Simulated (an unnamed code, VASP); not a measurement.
**HfCl3 in two plane-wave programs**

One calculation is typed for both programs; each brings its own data sets. How far apart do they land? Of the first pair: The structure shown is the start of the unnamed-code relaxation below; VASP solves that cell, so the two are compared at the walk's first step.

Method: plane waves, with VASP 6.6.1 beside it; LDA, in the unnamed code.

## (1) Set-up

The cell holds 8 atoms: 2 Hf and 6 Cl. Its edges and angles: a = 6.388 Å, b = 6.387 Å, c = 29.523 Å, α = 90.0°, β = 90.0°, γ = 120.0°. Vacuum lies along c. The height across the vacuum is the one that the program set for its solve, not the one typed.

## (2) the unnamed code: relaxation, LDA

The unnamed code runs on its default PAW (the set named soft_2) files.

The two programs are compared at the cell with which this relaxation starts, whose forces are those of its first step.

Input file input.yaml:

```yaml
crystal:
  lattice:
    - [6.3875, 0.0, 0.0]
    - [-3.19375, 5.5317372667, 0.0]
    - [0.0, 0.0, 18.8616]
  atoms:
    - { symbol: Hf, position: [0.3333333333, 0.6666666667, 0.5] }
    - { symbol: Hf, position: [0.6666666667, 0.3333333333, 0.5] }
    - { symbol: Cl, position: [0.36, 0.0, 0.5758578275] }
    - { symbol: Cl, position: [0.0, 0.36, 0.5758578275] }
    - { symbol: Cl, position: [0.64, 0.64, 0.5758578275] }
    - { symbol: Cl, position: [0.64, 0.0, 0.4241421725] }
    - { symbol: Cl, position: [0.0, 0.64, 0.4241421725] }
    - { symbol: Cl, position: [0.36, 0.36, 0.4241421725] }
  periodic: [true, true, false]
kpoints:
  mp_grid: { grid: [6, 6, 1] }
hamiltonian:
  xc: lda
scf:
  occupations: { method: fermi_dirac, width: 0.02 }
relax:
  f_tol: 0.01
  max_steps: 80
  cell: {}
output:
  write_density: true
  write_potential: true
  elf: true
  volumetric_format: npy
```

The run is started by

```
dft run input.yaml --threads 4 --pin off --max-ram 14745MiB --backend cpu --events-out ev --progress --plain --runs-dir out
```

Numbers of over 12 decimals in the logs are rounded to 6 here.

Output:

```text
Warning: crystal.periodic: the lattice vector that does not repeat stood 0.000° off the slab's normal, 18.862 Å along it as the deck builds it. The run solves the slab on a vector along the normal, 29.523 Å long, with every atom where it was (on the deck's vector they left 16.00 Å outside them, and the widest stretch free of ions among them is 1.43 Å). A fractional position that the run reports is one of the run's ce [...]
crystal.periodic: the lattice vector that does not repeat stood 0.000° off the slab's normal, 18.862 Å along it as the deck builds it. The run solves the slab on a vector along the normal, 29.523 Å long, with every atom where it was (on the deck's vector they left 16.00 Å outside them, and the widest stretch free of ions among them is 1.43 Å). A fractional position that the run reports is one of the run's cell, which [...]
Engine: dft, aarch64-unknown-linux-gnu
Pseudopotentials: kind: paw
Pseudopotential: Hf, paw, valence charge 26, recommended cutoff 420 eV (normal), Hf.paw
Pseudopotential: Cl, paw, valence charge 7, recommended cutoff 420 eV (normal), Cl.paw
Functional definition: SPW92
  exchange = slater_x
  correlation = pw_c
Crystal: 8 atoms, lattice volume = 1043.172 Å³
Basis set: ecut = 420 eV, 20475 PW (Γ)
Bands: 57, of which v1, the nominal top of the filled ones, is band 47 counted from 1 (46 counted from 0)
Symmetry: 12 space group operations
Space group: P-31m (ITA 162), of the structure as read, at distance tolerance 1.0e-4 Å
k-points: 7 of 36
Non-local potential: Hf, projectors of the file, l = 0: 3, l = 1: 2, l = 2: 2, l = 3: 3
Non-local potential: Cl, projectors of the file, l = 0: 2, l = 1: 2, l = 2: 2
PAW form: soft (Blöchl's): semilocal exchange-correlation on the pseudo side does not see the compensation charge
PAW frozen core: Hf, regenerated for the run's functional, and the local potential with it (the file was generated under x = pbe(κ = 0.804, μ = 0.219515), c = pbe(β = 0.066725))
PAW frozen core: Cl, regenerated for the run's functional, and the local potential with it (the file was generated under x = pbe(κ = 0.804, μ = 0.219515), c = pbe(β = 0.066725))
PAW one-centre angular grid: Hf, 590 points (default); XC on 64 Gauss nodes
PAW one-centre angular grid: Cl, 110 points (default); XC on 64 Gauss nodes
[...]
SCF iter   7: F=—  HF=-37231.131190 eV  |F-HF|=—  |Δ(HF+E_count)|=  9.53e-10  Δρ=1.03e-7  dr2=1.17e-10  ethr=2.81e-12  ⟨swp⟩=2.9  Hψ=848  notcnv=0
SCF iter   8: F=-37231.131190 eV  HF=-37231.131190 eV  |F-HF|=1.02e-10  |Δ(HF+E_count)|=  2.18e-10  Δρ=2.83e-8  dr2=5.30e-12  ethr=1.00e-12  ⟨swp⟩=16.1  Hψ=2954  notcnv=0
SCF 8 converged in 8 iterations: F = -37231.131190 eV  dr2 = 5.30e-12
relax step   8: F+E_penalty+E_count = -37231.13119046 eV  Δ(F+E_penalty+E_count) = +2.047e-3 eV  max|allowed force component| = 6.314e-4 eV/Å  Δτ_max = 0.0000 Å  P = +0.002 N/m  Ω = 881.098 Å³  fix = [c, alpha, beta]  reactions: c +0.000 N/m  stress off target by 1.57e-3 N/m on what of the cell is left free  SCF on the basis re-selected at this cell (its energy is not comparable with the rows above)  (8 SCF iters)
basis re-selected at this cell: Δ(F+E_penalty+E_count) = +2.047e-3 eV, ΔP = -0.000 N/m vs the last step (what re-selecting the basis moved, of the pressure what is left beyond the Pulay correction that the steps carried, after the strain that the cell walked since its last selection, with what the two solves' SCF thresholds leave and, on support functions, any second-order correction that the steps lacked; it is no measure of the basis error at this ecutwfc). The dense FFT grid was sized anew with the basis: this SCF ran on 40×40×200 points, the steps before it on 45×45×200, so part of this shift can come from that change (see relax.cell in the input reference). [rest of the remark cut]
WARN: The output density's exchange-correlation potential varies sharply where the density is thin. Do not read a vacuum level from v_tot or v_xc, or from such a field of the output density. On a cell that repeats whose density bears no net charge and no dipole along the vacuum's axis use v_es (v_loc + v_h of the components); under efield.dipole_correction with no amplitude use v_es + v_field, which holds any externa [...]
SCF converged after 8 iterations
Free energy (F): -37231.131190 eV
Harris-Foulkes:  -37231.131190 eV  (|F-HF|=1.02e-10)
Internal energy: -37231.122650 eV  (E = F + TS)
E sigma→0 (E₀):  -37231.126920 eV
Entropy (-TS):   -0.008541 eV (-1.068 meV/atom)
Fermi energy:    -4.338976 eV
--- Per-component energies (eV) ---
  E_band       = -1824.641769
  E_kinetic    = 1816.680783
  E_local      = -178986.213864  (includes V_loc(G=0)·N_el)
  E_nonlocal   = -2283.640529
  E_hartree    = 88021.606555
  E_xc         = -1229.481750
  E_vxc        = -1260.669016  (∫ρ·V_xc dr)
  E_paw        = -17120.719129  (= ΣΔE_a)
  E_vpaw       = 2845.987270  (= ΣTr[D̂ρ^β])
  E_aug_tail   = 0.000597  (compensation charges beyond the density's cutoff)
  E_ewald      = 72544.587252
  E_core_change = 6.057436  (= ΣΔE_core)
  E_smearing   = -0.008541  (= −TS)
  E_closure    = -0.000000  (closes the sum)
  Σ components = -37231.131190   (vs F -37231.131190, Δ=0.00e0)
--- Forces (eV/Å), atoms counted from 1 ---
  atom   1  Hf     0.00000000    -0.00000000     0.00000000
  atom   2  Hf    -0.00000000     0.00000000    -0.00000000
  atom   3  Cl    -0.00055952    -0.00000000     0.00063137
  atom   4  Cl     0.00027976    -0.00048456     0.00063137
  atom   5  Cl     0.00027976     0.00048456     0.00063137
  atom   6  Cl     0.00055952     0.00000000    -0.00063137
  atom   7  Cl    -0.00027976     0.00048456    -0.00063137
  atom   8  Cl    -0.00027976    -0.00048456    -0.00063137
  max |Σ_I F_I| component: 2.82e-18 eV/Å
--- 2D stress c σ (N/m, compression-positive) ---
        0.001568       0.000000       0.000000
        0.000000       0.001568       0.000000
        0.000000       0.000000       0.000000
  P = ½ c Tr σ = 0.0016 N/m
--- Band table (eV; the first three rows and the last of 7) ---
  k-point 0: bands = [... 43 lower, -8.3066, -7.9007, -7.9007, -3.7236, -3.6838, -3.6838, -2.7568, -2.7568, ... 6 higher]
  k-point 1: bands = [... 43 lower, -8.3851, -8.3067, -8.0083, -3.9819, -3.8331, -3.8105, -2.6683, -2.6319, ... 6 higher]
  k-point 2: bands = [... 43 lower, -8.5988, -8.3953, -8.1945, -4.5411, -4.0641, -3.9784, -2.5814, -2.4523, ... 6 higher]
  k-point 6: bands = [... 43 lower, -8.5324, -8.3824, -8.3824, -4.6760, -4.5457, -4.5457, -2.1148, -2.1148, ... 6 higher]
  the weakly bound empty levels are not read free of the cell's end (no_gap_told)
--- Relaxed structure (7 steps of the walk, 7 accepted, 1 SCFs on fresh bases) ---
  F+E_penalty+E_count = -37231.13119046 eV   max|allowed force component| = 6.314e-4 eV/Å   (the final SCF, on the basis selected at the relaxed cell)
  cell:  # Å, volume = 881.0977 Å³
    - [5.870364, 0.0, 0]
    - [-2.935182, 5.083884, 0]
    - [0, 0, 29.523199996696]
  atoms:
    - { symbol: Hf, position: [0.333333, 0.666667, 0.319437] }
    - { symbol: Hf, position: [0.666667, 0.333333, 0.319437] }
    - { symbol: Cl, position: [0.322314, 2.351960232850899e-19, 0.369309] }
    - { symbol: Cl, position: [0, 0.322314, 0.369309] }
    - { symbol: Cl, position: [0.677686, 0.677686, 0.369309] }
    - { symbol: Cl, position: [0.677686, 2.3519602328508846e-19, 0.269565] }
    - { symbol: Cl, position: [-5.551115123125783e-17, 0.677686, 0.269565] }
    - { symbol: Cl, position: [0.322314, 0.322314, 0.269565] }
```

The job ended after 56 s (4 threads of Arm Neoverse V1, shared host; peak memory 1.7 GiB).

## (3) VASP: single point, LDA, start cell, pair 1

The same cell, functional (in two slightly different forms), mesh and smearing now go to VASP, with its own data sets.

Lines of VASP's logs that name or quote its potential files are left out.

Input file INCAR:

```
SYSTEM = HfCl3
PREC = Accurate
ENCUT = 400
EDIFF = 1E-06
NELM = 120
ISMEAR = -1
SIGMA = 0.02
LREAL = .FALSE.
ALGO = Normal
GGA = PW92
NBANDS = 39
LASPH = .TRUE.
LORBIT = 11
LWAVE = .FALSE.
LCHARG = .FALSE.
ISIF = 2
LDIPOL = .TRUE.
IDIPOL = 3
DIPOL = 0.5 0.5 0.319
LVHAR = .TRUE.
GGA_COMPAT = .FALSE.
NELMDL = -8
KPAR = 2
```

Input file POSCAR:

```
HfCl3
1.0
    6.3875000000      0.0000000000      0.0000000000
   -3.1937500000      5.5317370000      0.0000000000
    0.0000000000      0.0000000000     29.5232000000
Hf Cl
2 6
Direct
    0.3333333635      0.6666667269      0.3194369174
    0.6666666968      0.3333333936      0.3194369174
    0.3600000013      0.0000000602      0.3679004986
    0.0000000302      0.3600000313      0.3679004986
    0.6400000591      0.6400000891      0.3679004986
    0.6400000591      0.0000000602      0.2709733362
    0.0000000302      0.6400000891      0.2709733362
    0.3600000013      0.3600000313      0.2709733362
```

Input file KPOINTS:

```
Automatic mesh
0
Gamma
6 6 1
0 0 0
```

The projector-augmented-wave data sets are Hf_pv and Cl (LDA family, release 64).

The run is started by

```
mpirun -np 2 vasp_std
```

Output:

```text
[banner, memory and clock lines left out]
running    2 mpi-ranks, on    1 nodes
 distrk:  each k-point on    1 cores,    2 groups
 distr:  one band on    1 cores,    1 groups

 POSCAR found type information on POSCAR HfCl
 POSCAR found :  2 types and       8 ions
|                                                                             |
|               ----> ADVICE to this user running VASP <----                  |
|                                                                             |
|     You enforced a specific xc type in the INCAR file but a different       |
|     [... a line on the potential file left out ...]
|     I HOPE YOU KNOW WHAT YOU ARE DOING!                                     |
|                                                                             |

 LDA part: xc-table for (Slater(with rela. corr.)+PW92), standard interpolation
 POSCAR, INCAR and KPOINTS ok, starting setup
 FFT: planning ... GRIDC
 FFT: planning ... GRID_SOFT
 FFT: planning ... GRID
 WAVECAR not read
 entering main loop
       N       E                     dE             d eps       ncg     rms          rms(c)
DAV:   1     0.500465787643E+03    0.50047E+03   -0.20538E+04   674   0.912E+02
DAV:   2     0.612426635667E+02   -0.43922E+03   -0.42800E+03   813   0.201E+02
DAV:   3    -0.452917188199E+02   -0.10653E+03   -0.10584E+03   637   0.102E+02
DAV:   4    -0.495969419165E+02   -0.43052E+01   -0.42094E+01   676   0.255E+01
DAV:   5    -0.497226344387E+02   -0.12569E+00   -0.12450E+00   735   0.403E+00
DAV:   6    -0.497258593027E+02   -0.32249E-02   -0.32180E-02   700   0.635E-01
DAV:   7    -0.497260420545E+02   -0.18275E-03   -0.18264E-03   772   0.127E-01
DAV:   8    -0.497260538218E+02   -0.11767E-04   -0.11762E-04   660   0.257E-02    0.604E+01
DAV:   9    -0.478003355040E+02    0.19257E+01   -0.49392E+00   623   0.822E+00    0.422E+01
DAV:  10    -0.477554961613E+02    0.44839E-01   -0.23866E+00   644   0.657E+00    0.572E+00
DAV:  11    -0.476154162099E+02    0.14008E+00   -0.61476E-01   630   0.347E+00    0.250E+00
DAV:  12    -0.476167789832E+02   -0.13628E-02   -0.49541E-02   748   0.982E-01    0.105E+00
DAV:  13    -0.476162593146E+02    0.51967E-03   -0.75577E-03   685   0.358E-01    0.792E-01
DAV:  14    -0.476162624066E+02   -0.30920E-05   -0.10751E-03   652   0.141E-01    0.185E-01
[...]
DAV:  21    -0.476177850364E+02   -0.76074E-04   -0.30528E-06   534   0.419E-03    0.574E-03
DAV:  22    -0.476178048162E+02   -0.19780E-04   -0.48881E-07   492   0.236E-03    0.849E-04
DAV:  23    -0.476178132444E+02   -0.84282E-05   -0.58541E-07   501   0.169E-03    0.173E-03
DAV:  24    -0.476178198973E+02   -0.66529E-05   -0.13060E-07   429   0.107E-03    0.115E-03
DAV:  25    -0.476178256724E+02   -0.57751E-05   -0.17163E-07   453   0.927E-04    0.557E-04
DAV:  26    -0.476178285944E+02   -0.29220E-05   -0.83896E-08   428   0.672E-04    0.485E-04
DAV:  27    -0.476178299040E+02   -0.13096E-05   -0.57263E-08   436   0.477E-04    0.288E-04
DAV:  28    -0.476178302859E+02   -0.38188E-06   -0.22948E-08   406   0.293E-04
   1 F= -.47617830E+02 E0= -.47612155E+02  d E =-.113501E-01
```

OUTCAR, selected parts (step 3):

```text
ion  position               nearest neighbor table
   1  0.333  0.667  0.319-   3 2.50   6 2.50   4 2.50   8 2.50   7 2.50   5 2.50   2 3.69   2 3.69
                             2 3.69
   2  0.667  0.333  0.319-   3 2.50   6 2.50   5 2.50   7 2.50   8 2.50   4 2.50   1 3.69   1 3.69
                             1 3.69
   3  0.360  0.000  0.368-   1 2.50   2 2.50
   4  0.000  0.360  0.368-   1 2.50   2 2.50
   5  0.640  0.640  0.368-   2 2.50   1 2.50
   6  0.640  0.000  0.271-   1 2.50   2 2.50
   7  0.000  0.640  0.271-   2 2.50   1 2.50
   8  0.360  0.360  0.271-   1 2.50   2 2.50

  LATTYP: Found a hexagonal cell.
 ALAT       =     6.3875000000
 C/A-ratio  =     4.6220273973

 Subroutine GETGRP returns: Found 12 space group operations
 (whereof  6 operations were pure point group operations)

The static configuration has the point symmetry C_3v.
 The point group associated with its full space group is D_3d.

 Found      7 irreducible k-points:

   k-points           NKPTS =      7   k-points in BZ     NKDIM =      7   number of bands    NBANDS=     39

   dimension x,y,z NGX =    42 NGY =   42 NGZ =  196
   dimension x,y,z NGXF=    84 NGYF=   84 NGZF=  392

   ENCUT  =  400.0 eV  29.40 Ry    5.42 a.u.  10.42 10.42 48.14*2*pi/ulx,y,z

   NELECT =      62.0000    total number of electrons

 k-points in reciprocal lattice and weights: Automatic mesh
   0.00000000  0.00000000  0.00000000       0.028
   0.16666667  0.00000000  0.00000000       0.167
   0.33333333  0.00000000  0.00000000       0.167
   0.50000000  0.00000000  0.00000000       0.083
   0.16666667  0.16666667  0.00000000       0.167
   0.33333333  0.16666667  0.00000000       0.333
   0.33333333  0.33333333  0.00000000       0.056

 dipolmoment           0.000000      0.000000      0.000001 electrons x Angstroem

 average (electrostatic) potential at core
       1 -47.1105       2 -47.1105       3-104.0728       4-104.0728       5-104.0728
       6-104.0728       7-104.0728       8-104.0728

 E-fermi :  -2.4716

 k-point     1 :       0.0000    0.0000    0.0000
  band No.  band energies     occupation
    ...
     26      -7.3639      2.00000
     27      -7.1145      2.00000
     28      -7.1145      2.00000
     29      -6.9636      2.00000
     30      -6.9636      2.00000
     31      -2.0372      0.00000
     32      -1.9827      0.00000
     33      -1.9827      0.00000
     34      -1.8463      0.00000
     35      -1.6298      0.00000
    ...

 k-point     2 :       0.1667    0.0000    0.0000
  band No.  band energies     occupation
    ...
     26      -7.3779      2.00000
     27      -7.2298      2.00000
     28      -7.1615      2.00000
     29      -7.0854      2.00000
     30      -7.0067      2.00000
     31      -2.2031      0.00000
     32      -2.1824      0.00000
     33      -2.0001      0.00000
     34      -1.6598      0.00000
     35      -1.5874      0.00000
    ...

 k-point     3 :       0.3333    0.0000    0.0000
  band No.  band energies     occupation
    ...
     27      -7.3980      2.00000
     28      -7.2244      2.00000
     29      -7.0440      2.00000
     30      -6.9896      2.00000
     31      -2.4974      1.56713
     32      -2.3733      0.01454
     33      -2.0281      0.00000
     34      -1.7332      0.00000
     35      -1.3325      0.00000
     36      -1.1679      0.00000
    ...

  Total       -5.6303051     -5.6303045     -0.3079334      0.0000000      0.0000000     -0.0000000
  in kB       -8.6474218     -8.6474210     -0.4729459      0.0000000      0.0000000     -0.0000000
  external PRESSURE =      -5.9225962 kB  Pullay stress =       0.0000000 kB

  energy-cutoff  :      400.00
  volume of cell :     1043.17
      direct lattice vectors                 reciprocal lattice vectors
     6.387500000  0.000000000  0.000000000     0.156555773  0.090387522  0.000000000
    -3.193750000  5.531737000  0.000000000     0.000000000  0.180775044  0.000000000
     0.000000000  0.000000000 29.523200000     0.000000000  0.000000000  0.033871667

 POSITION                                       TOTAL-FORCE (eV/Angst)
 -----------------------------------------------------------------------------------
      0.00000      3.68782      9.43080        -0.000000     -0.000000     -0.000000
      3.19375      1.84391      9.43080        -0.000000     -0.000000     -0.000000
      2.29950      0.00000     10.86160        -0.109319     -0.000000     -0.022836
     -1.14975      1.99143     10.86160         0.054659     -0.094673     -0.022836
      2.04400      3.54031     10.86160         0.054659      0.094673     -0.022836
      4.08800      0.00000      8.00000         0.109319     -0.000000      0.022836
     -2.04400      3.54031      8.00000        -0.054659      0.094673      0.022836
      1.14975      1.99143      8.00000        -0.054659     -0.094673      0.022836
 -----------------------------------------------------------------------------------
    total drift:                               -0.000003     -0.002079      0.000932

  FREE ENERGIE OF THE ION-ELECTRON SYSTEM (eV)
  ---------------------------------------------------
  free  energy   TOTEN  =       -47.6178302859 eV

  energy  without entropy=      -47.6064802287  energy(sigma->0) =      -47.61215526

 vacuum level on the upper side and lower side of the slab         1.549         1.549

 total charge
# of ion       s       p       d       tot
------------------------------------------
    1        0.276   6.425   1.582   8.284
    2        0.276   6.425   1.582   8.284
    3        1.595   3.517   0.000   5.112
    4        1.595   3.517   0.000   5.112
    5        1.595   3.517   0.000   5.112
    6        1.595   3.517   0.000   5.112
    7        1.595   3.517   0.000   5.112
    8        1.595   3.517   0.000   5.112
--------------------------------------------------
tot         10.125  33.952   3.164  47.241

[... 3 further parts left out ...]
```

Harder data sets than Hf_pv exist (the GW ones), and pressures, volumes and forces can shift noticeably with them.

[end of part 1 of 2]

[Lines on the potential files, build, host, timing and source positions are cut from VASP's logs without a mark.]

[Logs are printed without paths, hosts, clocks, repeated set-up lines and the standing remarks that a program may print on its own settings, such as how far it seeks lower states.]

[Hosts, paths, dates, database ids (printed as entryN), source tags and the programs' standing remarks are cut or masked in the printed files.]

[VASP runs that did not converge can be left out without a line of their own.]
